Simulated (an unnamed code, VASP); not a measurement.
# Cross-check of Rb3SBr (antiperovskite type (invented)) between VASP and the unnamed code, part 2 of 2

Wanted: the spread between two codes on one cell, functional and k mesh. The cell is generated by rule, not measured, and may not be a known phase. The cell is taken from a series of runs on this material, whose earlier steps may have relaxed, scaled, displaced or heated it; both programs get it as it stands.

VASP 6.6.1 and the unnamed code.

So far: Starting point; VASP: relaxation of cell and atoms, LDA.

**3. The unnamed code: relaxation of cell and atoms, LDA**

Level of this step: the unnamed code beside VASP: Kohn-Sham DFT, plane waves, LDA (unnamed code).

The unnamed code runs on its default PAW (the set named soft_2) files.

The same cell, functional (in two slightly different forms), mesh and smearing now go to the unnamed code, which takes its cutoff from its data sets.

File input.yaml:

```yaml
crystal:
  lattice:
    - [6.72, 0.0, 0.0]
    - [0.0, 6.72, 0.0]
    - [0.0, 0.0, 6.72]
  atoms:
    - { symbol: Br, position: [0.0, 0.0, 0.0] }
    - { symbol: S, position: [0.5, 0.5, 0.5] }
    - { symbol: Rb, position: [0.5, 0.5, 0.0] }
    - { symbol: Rb, position: [0.5, 0.0, 0.5] }
    - { symbol: Rb, position: [0.0, 0.5, 0.5] }
kpoints:
  mp_grid: { grid: [4, 4, 4] }
hamiltonian:
  xc: lda
scf:
  occupations: { method: gaussian, width: 0.02 }
output:
  forces: true
  stress: true
  eigenvalues: true
relax:
  adjacent_minimum: "off"
  f_tol: 0.005
  max_steps: 80
  cell: { stress_tol: 0.05 }
```

The run is started by

```sh
$ dft run input.yaml --threads 4 --pin off --max-ram 9216MiB --backend cpu --events-out ev --progress --plain --runs-dir out
```

Numbers of over 12 decimals in the logs are rounded to 6 here.

What it wrote:

```text
Engine: dft, aarch64-unknown-linux-gnu
Pseudopotentials: kind: paw
Pseudopotential: Br, paw, valence charge 7, recommended cutoff 420 eV (normal), Br.paw
Pseudopotential: S, paw, valence charge 6, recommended cutoff 420 eV (normal), S.paw
Pseudopotential: Rb, paw, valence charge 9, recommended cutoff 420 eV (normal), Rb.paw
Functional definition: SPW92
  exchange = slater_x
  correlation = pw_c
Crystal: 5 atoms, lattice volume = 303.464 Å³
Basis set: ecut = 420 eV, 6031 PW (Γ)
Bands: 25, of which v1, the nominal top of the filled ones, is band 20 counted from 1 (19 counted from 0)
Symmetry: 48 space group operations
Space group: Pm-3m (ITA 221), of the structure as read, at distance tolerance 6.7e-5 Å
k-points: 10 of 64
Non-local potential: Br, projectors of the file, l = 0: 2, l = 1: 2, l = 2: 2
Non-local potential: S, projectors of the file, l = 0: 2, l = 1: 2, l = 2: 2
Non-local potential: Rb, projectors of the file, l = 0: 3, l = 1: 2, l = 2: 2
PAW form: soft (Blöchl's): semilocal exchange-correlation on the pseudo side does not see the compensation charge
PAW frozen core: Br, regenerated for the run's functional, and the local potential with it (the file was generated under x = pbe(κ = 0.804, μ = 0.219515), c = pbe(β = 0.066725))
PAW frozen core: S, regenerated for the run's functional, and the local potential with it (the file was generated under x = pbe(κ = 0.804, μ = 0.219515), c = pbe(β = 0.066725))
PAW frozen core: Rb, regenerated for the run's functional, and the local potential with it (the file was generated under x = pbe(κ = 0.804, μ = 0.219515), c = pbe(β = 0.066725))
PAW one-centre angular grid: Br, 110 points (default); XC on 64 Gauss nodes
PAW one-centre angular grid: S, 110 points (default); XC on 64 Gauss nodes
PAW one-centre angular grid: Rb, 110 points (default); XC on 64 Gauss nodes
Initial density: superposition of atomic densities (neutral atoms: chi_scale 0, normalization atom), corrected by the library's trained network
Initial wavefunctions: pseudopotential atomic-orbital guess
Functional: x = slater, c = lda
SCF iter   1: F=—  HF=-13080.672380 eV  |F-HF|=—  |Δ(HF+E_count)|=         —  Δρ=3.25e-3  dr2=2.60e-2  ethr=1.77e-3  ⟨swp⟩=8.9  Hψ=1267  notcnv=0
preconditioner: auto → Resta (q_TF=auto, 1.946 Å⁻¹)  ε∞=2.3  [insulator: Δε(μ)=1.104 eV  Ē_g=11.052 eV  σ=0.020 eV  W_gap=1.00  n_scr=32 (ndim 8)  ℏωp=12.4 eV  f_vac=0.257  D(μ)=0.00/eV (n_scr^D=0)  ε∞_Penn≈2.3]
SCF iter   2: F=—  HF=-13080.668522 eV  |F-HF|=—  |Δ(HF+E_count)|=   3.86e-3  Δρ=1.67e-3  dr2=5.75e-3  ethr=6.51e-5  ⟨swp⟩=2.8  Hψ=468  notcnv=0  defer=10
SCF iter   3: F=—  HF=-13080.667991 eV  |F-HF|=—  |Δ(HF+E_count)|=   5.31e-4  Δρ=5.15e-4  dr2=1.79e-3  ethr=1.44e-5  ⟨swp⟩=2.0  Hψ=370  notcnv=0  defer=10
SCF iter   4: F=—  HF=-13080.667691 eV  |F-HF|=—  |Δ(HF+E_count)|=   3.00e-4  Δρ=9.83e-5  dr2=5.22e-5  ethr=4.47e-6  ⟨swp⟩=2.0  Hψ=318  notcnv=0  defer=10
SCF iter   5: F=—  HF=-13080.667670 eV  |F-HF|=—  |Δ(HF+E_count)|=   2.13e-5  Δρ=4.27e-5  dr2=8.33e-6  ethr=1.30e-7  ⟨swp⟩=2.5  Hψ=475  notcnv=0  defer=10
SCF iter   6: F=—  HF=-13080.667671 eV  |F-HF|=—  |Δ(HF+E_count)|=   1.05e-6  Δρ=1.23e-5  dr2=5.62e-7  ethr=2.08e-8  ⟨swp⟩=2.0  Hψ=380  notcnv=0  defer=10
SCF iter   7: F=-13080.667672 eV  HF=-13080.667672 eV  |F-HF|=1.63e-8  |Δ(HF+E_count)|=   5.77e-7  Δρ=3.64e-6  dr2=3.64e-8  ethr=2.50e-10  ⟨swp⟩=11.3  Hψ=1430  notcnv=0
SCF 1 converged in 7 iterations: F = -13080.667672 eV  dr2 = 3.64e-8
  greatest PAW one-centre occupation: 0.973 electrons in one spin orbital (limit 2), on the Rb atom at site 4 (counted from 0), in its partial waves of l = 0
relax step   1: F+E_penalty+E_count = -13080.66767158 eV  Δ(F+E_penalty+E_count) = +0.000e0 eV  max|allowed force component| = 1.434e-29 eV/Å  Δτ_max = 0.0000 Å  P = -2.075 GPa  Ω = 303.464 Å³  (7 SCF iters, dr2 threshold 1.00e-7 eV, accepted)
[...]
relax step   4: F+E_penalty+E_count = -13081.32088176 eV  Δ(F+E_penalty+E_count) = -3.942e-2 eV  max|allowed force component| = 4.030e-30 eV/Å  Δτ_max = 0.0000 Å  P = +0.741 GPa  Ω = 214.023 Å³  energy of the carried Pulay correction = +2.612e-3 eV  (7 SCF iters, dr2 threshold 5.00e-7 eV, accepted)
[...]
relax step   5: F+E_penalty+E_count = -13081.34350572 eV  Δ(F+E_penalty+E_count) = -2.262e-2 eV  max|allowed force component| = 4.234e-30 eV/Å  Δτ_max = 0.0000 Å  P = -0.099 GPa  Ω = 226.327 Å³  energy of the carried Pulay correction = +2.200e-3 eV  (6 SCF iters, dr2 threshold 5.00e-7 eV, accepted)
[...]
relax step   6: F+E_penalty+E_count = -13081.34406687 eV  Δ(F+E_penalty+E_count) = -5.612e-4 eV  max|allowed force component| = 3.201e-30 eV/Å  Δτ_max = 0.0000 Å  P = -0.008 GPa  Ω = 224.804 Å³  energy of the carried Pulay correction = +2.250e-3 eV  (6 SCF iters, dr2 threshold 2.45e-8 eV, accepted)
[...]
relax step   7: F+E_penalty+E_count = -13081.34215090 eV  Δ(F+E_penalty+E_count) = +1.916e-3 eV  max|allowed force component| = 3.964e-30 eV/Å  Δτ_max = 0.0000 Å  P = -0.010 GPa  Ω = 224.804 Å³  stress off target by 1.04e-2 GPa  SCF on the basis re-selected at this cell (its energy is not comparable with the rows above)  (5 SCF iters)
basis re-selected at this cell: Δ(F+E_penalty+E_count) = +1.916e-3 eV, ΔP = -0.002 GPa vs the last step (what re-selecting the basis moved, of the pressure what is left beyond the Pulay correction that the steps carried, after the strain that the cell walked since its last selection, with what the two solves' SCF thresholds leave and, on support functions, any second-order correction that the steps lacked; it is no m [...]
SCF converged after 5 iterations
Free energy (F): -13081.342151 eV
Harris-Foulkes:  -13081.342151 eV  (|F-HF|=3.64e-12)
Internal energy: -13081.342151 eV  (E = F + TS)
E sigma→0 (E₀):  -13081.342151 eV
Fermi energy:    2.971049 eV
--- Per-component energies (eV) ---
  E_band       = -319.551686
  E_kinetic    = 822.358475
  E_local      = -2320.571820  (includes V_loc(G=0)·N_el)
  E_nonlocal   = 633.505176
  E_hartree    = 642.891514
  E_xc         = -745.870763
  E_vxc        = -603.333775  (∫ρ·V_xc dr)
  E_paw        = -10300.346136  (= ΣΔE_a)
  E_vpaw       = -137.292788  (= ΣTr[D̂ρ^β])
  E_aug_tail   = -0.000003  (compensation charges beyond the density's cutoff)
  E_ewald      = -1814.482082
  E_core_change = 1.173486  (= ΣΔE_core)
  E_smearing   = -0.000000  (= −TS)
  E_closure    = -0.000000  (closes the sum)
  Σ components = -13081.342151   (vs F -13081.342151, Δ=0.00e0)
--- Forces (eV/Å), atoms counted from 1 ---
  atom   1  Br     0.00000000    -0.00000000     0.00000000
  atom   2  S     -0.00000000    -0.00000000     0.00000000
  atom   3  Rb     0.00000000    -0.00000000     0.00000000
  atom   4  Rb     0.00000000    -0.00000000    -0.00000000
  atom   5  Rb     0.00000000    -0.00000000    -0.00000000
  max |Σ_I F_I| component: 9.30e-30 eV/Å
--- Stress (GPa, compression-positive) ---
       -0.010393       0.000000      -0.000000
        0.000000      -0.010393       0.000000
       -0.000000       0.000000      -0.010393
  P = ⅓ Tr σ = -0.0104 GPa (-0.104 kbar)
--- Band table (eV; the first three rows and the last of 10) ---
  k-point 0: bands = [... 16 lower, 0.2328, 2.4794, 2.4794, 2.4794, 3.4623, 5.4566, 5.4566, 6.2497, ... 1 higher]
  k-point 1: bands = [... 16 lower, 0.2196, 1.9009, 2.4181, 2.4181, 4.0173, 5.6372, 5.8038, 6.4138, ... 1 higher]
  k-point 2: bands = [... 16 lower, 0.2064, 1.4334, 2.3615, 2.3615, 4.8821, 5.3387, 6.3605, 6.6586, ... 1 higher]
  k-point 9: bands = [... 16 lower, 0.1567, 1.2438, 1.2438, 1.2438, 5.9864, 6.3049, 6.3049, 6.3049, ... 1 higher]
--- Relaxed structure (6 steps of the walk, 6 accepted, 1 SCFs on fresh bases) ---
  F+E_penalty+E_count = -13081.34215090 eV   max|allowed force component| = 3.964e-30 eV/Å   (the final SCF, on the basis selected at the relaxed cell)
  cell:  # Å, volume = 224.8040 Å³
    - [6.080436, 0, 0]
    - [0, 6.080436, 0]
    - [0, 0, 6.080436]
  atoms:
    - { symbol: Br, position: [0, 0, 0] }
    - { symbol: S, position: [0.5, 0.5, 0.5] }
    - { symbol: Rb, position: [0.5, 0.5, 0] }
    - { symbol: Rb, position: [0.5, 0, 0.5] }
    - { symbol: Rb, position: [0, 0.5, 0.5] }
```

Run time: 8.9 s. Hardware: 4 threads of Arm Neoverse V2, shared host; peak memory 0.55 GiB.

The column dr2 measures how far the density is from self-consistency, as an energy; F and HF (Harris–Foulkes) agree once it is small.

**4. Differences**

Known differences besides the potentials themselves: the two LDA forms differ slightly; the cutoff is 420 eV in the unnamed code and 600 eV in VASP; VASP's log shows a relativistic correction to its local exchange, the unnamed code's none; the unnamed code adds a Pulay correction to the stress that steers its cell, VASP none. Total energies have different zeros and are not compared.

The two programs side by side:

```tsv
quantity	unnamed code	VASP	difference
volume (Å³)	224.80	225.61	-0.36 %
edge a after relaxation, in the typed setting (Å)	6.080	6.088	-0.12 %
```

**5. Outcome**

```json
{
 "difference in volume (relaxation of cell and atoms, LDA)": "-0.36 %"
}
```

The difference in volume is -0.36 % (relaxation of cell and atoms, LDA), within the 1.2 % picked in this series as the mark of a large difference, as far as the stopping tolerances let one tell. Such differences can come from data sets, numerical settings and the points named under the comparisons, not from the functional's error against experiment.

[Lines on the potential files, build, host, timing and source positions are cut from VASP's logs without a mark.]

[Logs are printed without paths, hosts, clocks, repeated set-up lines and the standing remarks that a program may print on its own settings, such as how far it seeks lower states.]

[Hosts, paths, dates, database ids (printed as entryN), source tags and the programs' standing remarks are cut or masked in the printed files.]

[VASP runs that did not converge can be left out without a line of their own.]
